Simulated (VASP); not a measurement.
# Rb3GeAs2Au3 (a cell with a defect) in VASP: further runs

One crystal, Rb3GeAs2Au3 (a cell with a defect), is run at these levels: PBEsol; tasks: single point.

Everything below comes from runs of VASP 6.6.1. Logs are shortened: lines on timing, memory, paths and dates and some standing lists are left out, and cuts for length are marked.

### Step 1. Starting point

The cell holds a defect, 9 atoms: a = 6.631 Å, b = 6.676 Å, c = 8.058 Å, α = 67.31°, β = 92.40°, γ = 59.71°.

The cell was built by a generator and needn't be a form met in nature.

### Step 2. Single point, PBEsol

File INCAR:

```
PREC = Accurate
ENCUT = 520
EDIFF = 1E-6
ISMEAR = -1
SIGMA = 0.05
LREAL = F
LASPH = T
NELM = 100
ALGO = Fast
ISIF = 2
LWAVE = F
LCHARG = F
GGA = PS
NBANDS = 52
```

File KPOINTS:

```
Automatic mesh
0
Gamma
  3 3 2
```

File POSCAR:

```
Rb3GeAs2Au3
1.0
    3.2892130000      5.7556160000     -0.1696800000
   -3.3352720000      5.7822090000     -0.1041780000
   -3.3934220000      1.7588380000      7.0938750000
Rb Au As Ge
3 3 2 1
Direct
    0.4999497957      1.0052794698      0.5074526244
    0.0719451987      0.8336692840      0.2609154602
    0.9055272950      0.1564429557      0.7502144858
    0.4909506964      0.5117553097      0.9934815822
    0.9924416107      0.5008771669      0.0071079451
    0.5295952535      0.9732537254      0.9839005268
    0.2377390155      0.5210674636      0.7419845039
    0.7436742071      0.4875516712      0.2659142989
    0.3818391537      0.2415399446      0.1097440561
```

Potentials or basis: VASP PAW PBE potentials, release 64 (Rb_sv, Au, As, Ge_d).

The run is started by

```sh
cat potpaw_PBE.64/Rb_sv/POTCAR potpaw_PBE.64/Au/POTCAR potpaw_PBE.64/As/POTCAR potpaw_PBE.64/Ge_d/POTCAR > POTCAR
mpirun -np 1 vasp_std > vasp.out
```

OUTCAR:

```text
PREC = Accurate
   ENCUT = 520
   EDIFF = 1E-6
   ISMEAR = -1
   LREAL = F
   LASPH = T
   NELM = 100
   ISIF = 2
   GGA = PS

 ion  position               nearest neighbor table
   1  0.500  0.005  0.507-   9 2.83   6 3.75   5 3.94   5 3.98   3 3.99   4 4.06   7 4.06   8 4.17
                             8 4.18   4 4.19   2 4.20   7 4.21   2 4.22   2 4.23   8 4.26   7 4.28
   2  0.072  0.834  0.261-   7 3.42   6 3.62   3 3.63   5 3.74   4 3.76   9 3.77   8 3.79   8 3.84
                             5 3.85   4 3.88   8 3.88   9 4.05   6 4.11   9 4.13   1 4.20   1 4.22
   3  0.906  0.156  0.750-   8 3.45   6 3.60   2 3.63   4 3.67   7 3.70   5 3.76   4 3.81   7 3.81
                             6 3.83   5 3.85   1 3.99   7 4.01   1 4.31   1 4.34   2 5.07   2 5.09
   4  0.491  0.512  0.993-   9 2.17   7 2.54   8 2.61   6 3.19   5 3.29   5 3.35   6 3.50   3 3.67
                             2 3.76   3 3.81   2 3.88   1 4.06   1 4.19
   5  0.992  0.501  0.007-   9 2.13   8 2.72   7 2.74   6 3.02   4 3.29   4 3.35   2 3.74   3 3.76
                             3 3.85   2 3.85   1 3.94   1 3.98
   6  0.530  0.973  0.984-   9 2.22   8 2.66   7 2.82   5 3.02   4 3.19   4 3.50   3 3.60   2 3.62
                             1 3.75   3 3.83   2 4.11   1 4.31
   7  0.238  0.521  0.742-   4 2.54   9 2.62   5 2.74   6 2.82   2 3.42   3 3.70   3 3.81   3 4.01
                             1 4.06   1 4.21   1 4.28
   8  0.744  0.488  0.266-   4 2.61   6 2.66   5 2.72   3 3.45   2 3.79   2 3.84   2 3.88   1 4.17
                             1 4.18   1 4.26
   9  0.382  0.242  0.110-   5 2.13   4 2.17   6 2.22   7 2.62   1 2.83   2 3.77   2 4.05   2 4.13

  LATTYP: Found a triclinic cell.
 ALAT       =     6.6759893117
 B/A-ratio  =     1.8959689374
 C/A-ratio  =     2.5715752143
 COS(alpha) =     0.0001333853
 COS(beta)  =     0.5568808599
 COS(gamma) =     0.8093234169

  Lattice vectors:

 A1 = (   3.3352720000,  -5.7822090000,   0.1041780000)
 A2 = (   3.2771220000,  -9.8055800000,   7.3022310000)
 A3 = (   3.4976310000,  -9.2732920000, -14.0180700000)

Analysis of symmetry for initial positions (statically):
=====================================================================
 Subroutine PRICEL returns:
 Original cell was already a primitive cell.

 Routine SETGRP: Setting up the symmetry group for a
 triclinic supercell.

 Subroutine GETGRP returns: Found  1 space group operations
 (whereof  1 operations were pure point group operations)
 out of a pool of  2 trial point group operations.

The static configuration has the point symmetry C_1 .

Analysis of symmetry for dynamics (positions and initial velocities):
=====================================================================
 Subroutine PRICEL returns:
 Original cell was already a primitive cell.

 Routine SETGRP: Setting up the symmetry group for a
 triclinic supercell.

 Subroutine GETGRP returns: Found  1 space group operations
 (whereof  1 operations were pure point group operations)
 out of a pool of  2 trial point group operations.

The dynamic configuration has the point symmetry C_1 .

 Subroutine INISYM returns: Found  1 space group operations
 (whereof  1 operations are pure point group operations),
 and found     1 'primitive' translations

----------------------------------------------------------------------------------------

                                     Primitive cell

  volume of cell :     271.3991

  direct lattice vectors                    reciprocal lattice vectors
     3.289213000  5.755616000 -0.169680000     0.151811467  0.088480470  0.050682816
    -3.335272000  5.782209000 -0.104178000    -0.151540869  0.083852406 -0.093281164
    -3.393422000  1.758838000  7.093875000     0.001405740  0.003347809  0.140809080

  length of vectors
     6.631351974  6.675989312  8.058032421     0.182877727  0.196716132  0.140855888

  position of ions in fractional coordinates (direct lattice)
     0.499949796  0.005279470  0.507452624
     0.071945199  0.833669284  0.260915460
     0.905527295  0.156442956  0.750214486
     0.490950696  0.511755310  0.993481582
     0.992441611  0.500877167  0.007107945
     0.529595253  0.973253725  0.983900527
     0.237739015  0.521067464  0.741984504
     0.743674207  0.487551671  0.265914299
     0.381839154  0.241539945  0.109744056

  ion indices of the primitive-cell ions
   primitive index   ion index
                 1           1
                 2           2
                 3           3
                 4           4
                 5           5
                 6           6
                 7           7
                 8           8
                 9           9

----------------------------------------------------------------------------------------

 KPOINTS: Automatic mesh

Automatic generation of k-mesh.
 Grid dimensions read from file:
 generate k-points for:    3    3    2

 Generating k-lattice:

  Cartesian coordinates                     Fractional coordinates (reciprocal lattice)
     0.050603822  0.029493490  0.016894272     0.333333333  0.000000000  0.000000000
    -0.050513623  0.027950802 -0.031093721     0.000000000  0.333333333  0.000000000
     0.000702870  0.001673905  0.070404540     0.000000000  0.000000000  0.500000000

  Length of vectors
     0.060959242  0.065572044  0.070427944

  Shift w.r.t. Gamma in fractional coordinates (k-lattice)
     0.000000000  0.000000000  0.000000000

 Subroutine IBZKPT returns following result:
 ===========================================

 Found     10 irreducible k-points:

 Following reciprocal coordinates:
            Coordinates               Weight
  0.000000  0.000000  0.000000      1.000000
  0.333333 -0.000000  0.000000      2.000000
  0.000000  0.333333 -0.000000      2.000000
  0.333333  0.333333 -0.000000      2.000000
 -0.333333  0.333333 -0.000000      2.000000
  0.000000  0.000000  0.500000      1.000000
  0.333333 -0.000000  0.500000      2.000000
  0.000000  0.333333  0.500000      2.000000
  0.333333  0.333333  0.500000      2.000000
 -0.333333  0.333333  0.500000      2.000000
   k-points           NKPTS =     10   k-points in BZ     NKDIM =     10   number of bands    NBANDS=     52
   number of dos      NEDOS =    301   number of ions     NIONS =      9
   total plane-waves  NPLWV = 150000
   dimension x,y,z NGX =    50 NGY =   50 NGZ =   60
   dimension x,y,z NGXF=   100 NGYF=  100 NGZF=  120
   ions per type =               3   3   2   1
   NGX,Y,Z   is equivalent  to a cutoff of  12.53, 12.45, 12.38 a.u.
   NGXF,Y,Z  is equivalent  to a cutoff of  25.07, 24.90, 24.76 a.u.
 SYSTEM =  unknown system
   PREC   = accura    normal or accurate (medium, high low for compatibility)
   ISTART =      0    job   : 0-new  1-cont  2-samecut
   ICHARG =      2    charge: 1-file 2-atom 10-const
   ISPIN  =      1    spin polarized calculation?
   LNONCOLLINEAR =      F non collinear calculations
   LSORBIT =      F    spin-orbit coupling
   LASPH  =      T    aspherical Exc in radial PAW
   ENCUT  =  520.0 eV  38.22 Ry    6.18 a.u.  12.33 12.41 14.98*2*pi/ulx,y,z
   NELM   =    100;   NELMIN=  2; NELMDL= -5     # of ELM steps
   EDIFF  = 0.1E-05   stopping-criterion for ELM
   LREAL  =      F    real-space projection
   EDIFFG = 0.1E-04   stopping-criterion for IOM
   NSW    =      0    number of steps for IOM
   IBRION =     -1    ionic relax: 0-MD 1-quasi-New 2-CG
   NFREE  =      0    steps in history (QN), initial steepest desc. (CG)
   ISIF   =      2    stress and relaxation
   ISYM   =      2    0-nonsym 1-usesym 2-fastsym
   POTIM  = 0.5000    time-step for ionic-motion
   TEBEG  =    0.0;   TEEND  =   0.0 temperature during run
   PSTRESS=    0.0 pullay stress
   NELECT =      84.0000    total number of electrons
   NUPDOWN=      -1.0000    fix difference up-down
   EMIN   =  10.00;   EMAX   =-10.00  energy-range for DOS
   EFERMI =   0.00;   METHOD = LEGACY
   ISMEAR =    -1;   SIGMA  =   0.05  broadening in eV -4-tet -1-fermi 0-gaus
   EFERMI_NEDOS =   21; number of points for ismear=-14 and -15
   IALGO  =     68    algorithm
   IMIX   =      4    mixing-type and parameters
     AMIX     =   0.40;   BMIX     =  1.00
     AMIX_MAG =   1.60;   BMIX_MAG =  1.00
  volume/ion in A,a.u.               =      30.16       203.50
  Fermi-wavevector in a.u.,A,eV,Ry     =   1.107385  2.092653 16.684830  1.226300
  Thomas-Fermi vector in A             =   2.243898
   LORBIT       =      0    0 simple, 1 ext, 2 COOP (PROOUT), +10 PAW based schemes
   GGA     = PS    functional components
   LHFCALC =     F    Hartree Fock is set to
   AEXX    =    0.0000 exact exchange contribution
   IVDW    =     0    specifies the selected vdW correction
   LEPSILON=     F    determine dielectric tensor
   LRPA    =     F    only Hartree local field effects (RPA)
 non-spin polarized calculation
 RMM-DIIS sequential band-by-band and
  energy-cutoff  :      520.00
  volume of cell :      271.40
 maximum number of plane-waves:      7329
 NGX is ok and might be reduce to    50
   NGX = 25   NGY = 25   NGZ = 29

 number of electron      84.0000002 magnetization

 Free energy of the ion-electron system (eV)
  ---------------------------------------------------
  ext. energy  EPLUGINS =         0.00000000
  ---------------------------------------------------
  free energy    TOTEN  =       -29.40172615 eV

  energy without entropy =      -29.36846213  energy(sigma->0) =      -29.38509414

 E-fermi :   3.5275     XC(G=0):  -8.8967

 val. band max:        3.4893091068   @ k =   0.0000   0.3333  -0.0000
 cond. band min:       3.5454972882   @ k =   0.0000   0.0000   0.5000
 fundamental gap:      0.0561881814
 Fermi energy:         3.5275269255

 k-point     1 :       0.0000    0.0000    0.0000
  band No.  band energies     occupation
      1     -24.5390      2.00000
      2     -24.5034      2.00000
      3     -24.3815      2.00000
      4     -21.2391      2.00000
      5     -21.2188      2.00000
      6     -21.2143      2.00000
[... 44 lines left out ...]
     51       7.3845      0.00000
     52       7.7303      0.00000
[... 493 lines left out ...]
     51       7.1674      0.00000
     52       7.2965      0.00000

------------------------ aborting loop because EDIFF is reached ----------------------------------------

  FORCE on cell =-STRESS in cart. coord.  units (eV):
  Direction    XX          YY          ZZ          XY          YZ          ZX
  --------------------------------------------------------------------------------------
  -------------------------------------------------------------------------------------
  Total        9.8291562      9.9474845      5.7513087      1.1358579      0.3680826      0.5500875
  in kB       58.0254302     58.7239695     33.9522697      6.7054225      2.1729387      3.2473861
  external PRESSURE =      50.2338898 kB  Pullay stress =       0.0000000 kB

 VOLUME and BASIS-vectors are now :
 -----------------------------------------------------------------------------
  energy-cutoff  :      520.00
  volume of cell :      271.40
      direct lattice vectors                 reciprocal lattice vectors
     3.289213000  5.755616000 -0.169680000     0.151811467  0.088480470  0.050682816
    -3.335272000  5.782209000 -0.104178000    -0.151540869  0.083852406 -0.093281164
    -3.393422000  1.758838000  7.093875000     0.001405740  0.003347809  0.140809080

 POSITION                                       TOTAL-FORCE (eV/Angst)
 -----------------------------------------------------------------------------------
     -0.09517      3.80057      3.51442        -0.090667     -0.090469      1.523028
     -3.42927      5.69345      1.75184         0.053377      0.083279     -0.002727
     -0.08910      7.43596      5.15198        -0.034805      0.190860     -0.018687
     -3.46330      7.53217      6.91102        -0.282622      5.399433     -1.361615
      1.56967      8.62079     -0.17015        -5.306320     -2.832237     -1.458597
     -4.84290     10.40622      6.78841         3.184879     -1.936831     -1.073874
     -3.47379      5.68629      5.16892         0.167623     -0.433975     -0.209392
     -0.08237      7.56713      1.70938         0.067590      0.137107     -1.659995
      0.07794      3.78738      0.68856         2.240945     -0.517166      4.261860
 -----------------------------------------------------------------------------------
    total drift:                               -0.000445      0.000111     -0.001590

  FREE ENERGIE OF THE ION-ELECTRON SYSTEM (eV)
  ---------------------------------------------------
  free  energy   TOTEN  =       -29.4017261461 eV

  energy  without entropy=      -29.3684621255  energy(sigma->0) =      -29.38509414
```

It took 23 min on 1 thread of Intel Xeon Platinum 8259CL at 2.50GHz (Skylake/Cascade Lake), shared host; peak memory 0.47 GiB.

What came out:

```
Free energy            : -29.4017 eV
Pressure               : 5.0 GPa
Largest force          : 6.189 eV/Å
Band gap on the k mesh : none (metal or under the smearing width)
```

Forces in eV/Å, atoms in the order of the input:
```
Rb  -0.091 -0.090  1.523
Rb   0.053  0.083 -0.003
Rb  -0.035  0.191 -0.019
Au  -0.283  5.399 -1.362
Au  -5.306 -2.832 -1.459
Au   3.185 -1.937 -1.074
As   0.168 -0.434 -0.209
As   0.068  0.137 -1.660
Ge   2.241 -0.517  4.262
```

Caveat: the k mesh is coarse (spacing up to 0.44 Å⁻¹), so the values aren't converged; the PAW data sets were made with another functional, which shifts forces and pressure a little. Spin-orbit coupling is left out, which matters for the levels of Au.

### Step 3. Single point, PBEsol

File INCAR:

```
PREC     = Accurate       # precision mode
ENCUT    = 520            # plane-wave cutoff, eV
EDIFF    = 1E-6           # SCF threshold, eV
ISMEAR   = -1             # smearing method
SIGMA    = 0.05           # smearing width, eV
LREAL    = F              # projectors in reciprocal space
LASPH    = T              # aspherical terms in the spheres
NELM     = 100            # most SCF steps
ALGO     = Fast           # electronic algorithm
ISIF     = 2              # what is computed and relaxed
LWAVE    = F              # write WAVECAR
LCHARG   = F              # write CHGCAR
GGA      = PS             # functional
NBANDS   = 52             # bands
```

File KPOINTS:

```
regular mesh
0
Gamma
  3 3 2
```

File POSCAR:

```
Rb3GeAs2Au3
1.0
    3.2892130000      5.7556160000     -0.1696800000
   -3.3352720000      5.7822090000     -0.1041780000
   -3.3934220000      1.7588380000      7.0938750000
Rb Au As Ge
3 3 2 1
Direct
    0.4921655251      1.0082870185      0.5150991484
    0.0831250097      0.8285884381      0.2660488574
    0.8910534240      0.1565154212      0.7433366684
    0.4868978299      0.5273243788      0.9874623422
    0.9811271515      0.5081713685      0.0110674253
    0.5432679183      0.9643576620      0.9756310272
    0.2385575406      0.5225553382      0.7438156457
    0.7436760383      0.4861624463      0.2632587100
    0.3986249466      0.2059151702      0.1316609768
```

Potentials or basis: VASP PAW PBE potentials, release 64 (Rb_sv, Au, As, Ge_d).

The run is started by

```sh
cat potpaw_PBE.64/Rb_sv/POTCAR potpaw_PBE.64/Au/POTCAR potpaw_PBE.64/As/POTCAR potpaw_PBE.64/Ge_d/POTCAR > POTCAR
mpirun -np 1 vasp_std > vasp.out
```

It took 25 min on 1 thread of Intel Xeon Platinum 8259CL at 2.50GHz (Skylake/Cascade Lake), shared host; peak memory 0.47 GiB.

Results (log left out):

```yaml
Free_energy: -30.7378 eV
Pressure: 1.6 GPa
Largest_force: 2.239 eV/Å
Band_gap_on_the_k_mesh: none (metal or under the smearing width)
```

Forces on the atoms (eV/Å):
```
Rb  -0.221 -0.080  1.916
Rb  -0.005  0.032 -0.118
Rb  -0.018  0.326  0.059
Au  -0.085  1.845 -0.229
Au  -1.748 -0.944 -0.687
Au   1.617 -1.260 -0.900
As   0.129 -0.506  0.777
As   0.032  0.136 -1.336
Ge   0.298  0.452  0.519
```

Stress tensor (GPa, compression positive):
```
 1.87 -0.26 -0.77
-0.26  0.89  0.99
-0.77  0.99  2.16
```

Levels at points of the mesh, in eV from the Fermi level:
```
           k point  band 40  band 41  band 42  band 43  band 44  band 45
(0.00, 0.00, 0.00)    -2.06    -2.01    -0.32    -0.11     0.18     0.89
(0.00, 0.00, 0.50)    -2.26    -2.18    -0.42     0.22     0.84     1.17
```

Caveat: the k mesh is coarse (spacing up to 0.44 Å⁻¹), so the values aren't converged; the PAW data sets were made with another functional, which shifts forces and pressure a little. The run has no spin-orbit coupling, so splittings on Au are missing.

### Step 4. Single point, PBEsol

File INCAR:

```
SYSTEM = Rb3GeAs2Au3
  PREC = Accurate
  ENCUT = 520
  EDIFF = 1E-6
  ISMEAR = -1
  SIGMA = 0.05
  LREAL = .FALSE.
  LASPH = .TRUE.
  NELM = 100
  ALGO = Fast
  ISIF = 2
  LWAVE = .FALSE.
  LCHARG = .TRUE.
  GGA = PS
  LELF = .TRUE.
  LVHAR = .TRUE.
  NBANDS = 52
```

File KPOINTS:

```
regular mesh
0
G
  3 3 2
  0 0 0
```

File POSCAR:

```
Rb3GeAs2Au3
1.0
    3.2892130000      5.7556160000     -0.1696800000
   -3.3352720000      5.7822090000     -0.1041780000
   -3.3934220000      1.7588380000      7.0938750000
Rb Au As Ge
3 3 2 1
Direct
    0.4860155465      1.0081457650      0.5274031087
    0.0934456149      0.8241377962      0.2705109519
    0.8781784896      0.1570746714      0.7371123753
    0.4844277487      0.5436059403      0.9815547187
    0.9670703623      0.5172194830      0.0137995652
    0.5566880986      0.9538307190      0.9668676165
    0.2396326609      0.5209727681      0.7478391952
    0.7425193704      0.4878041486      0.2566302828
    0.4173769627      0.1704551417      0.1543207625
```

The run is started by

```sh
cat potpaw_PBE.64/Rb_sv/POTCAR potpaw_PBE.64/Au/POTCAR potpaw_PBE.64/As/POTCAR potpaw_PBE.64/Ge_d/POTCAR > POTCAR
mpirun -np 1 vasp_std > vasp.out
```

It took 28 min on 1 thread of Intel Xeon Platinum 8259CL at 2.50GHz (Skylake/Cascade Lake), shared host; peak memory 0.47 GiB.

The run converged. Its results:

| Item | Value |
| --- | --- |
| Free energy | -30.9949 eV |
| Pressure | 0.4 GPa |
| Largest force | 2.075 eV/Å |
| Band gap on the k mesh | none (metal or under the smearing width) |

Forces in eV/Å, atoms in the order of the input:
```
Rb  -0.378 -0.089  2.038
Rb  -0.043 -0.024 -0.180
Rb   0.014  0.461  0.078
Au   0.137  0.048  0.097
Au   1.055  0.109 -0.372
Au  -0.487 -0.545 -0.545
As   0.134 -0.526  1.317
As  -0.160  0.075 -0.586
Ge  -0.272  0.490 -1.847
```

Stress tensor (GPa, compression positive):
```
 0.10 -0.25 -1.49
-0.25 -0.71  1.14
-1.49  1.14  1.75
```

Levels at points of the mesh, in eV from the Fermi level:
| k point | band 38 | band 39 | band 40 | band 41 | band 42 | band 43 | band 44 | band 45 | band 46 | band 47 |
| --- | --- | --- | --- | --- | --- | --- | --- | --- | --- | --- |
| (0.00, 0.00, 0.00) | -2.45 | -2.09 | -1.97 | -1.82 | -0.36 | -0.12 | 0.37 | 0.98 | 1.10 | 1.42 |
| (0.00, 0.00, 0.50) | -2.48 | -2.26 | -2.10 | -1.94 | -0.48 | 0.40 | 0.78 | 1.18 | 1.49 | 1.90 |

Caveat: the k mesh is coarse (spacing up to 0.44 Å⁻¹), so the values aren't converged; the PAW data sets were made with another functional, which shifts forces and pressure a little.
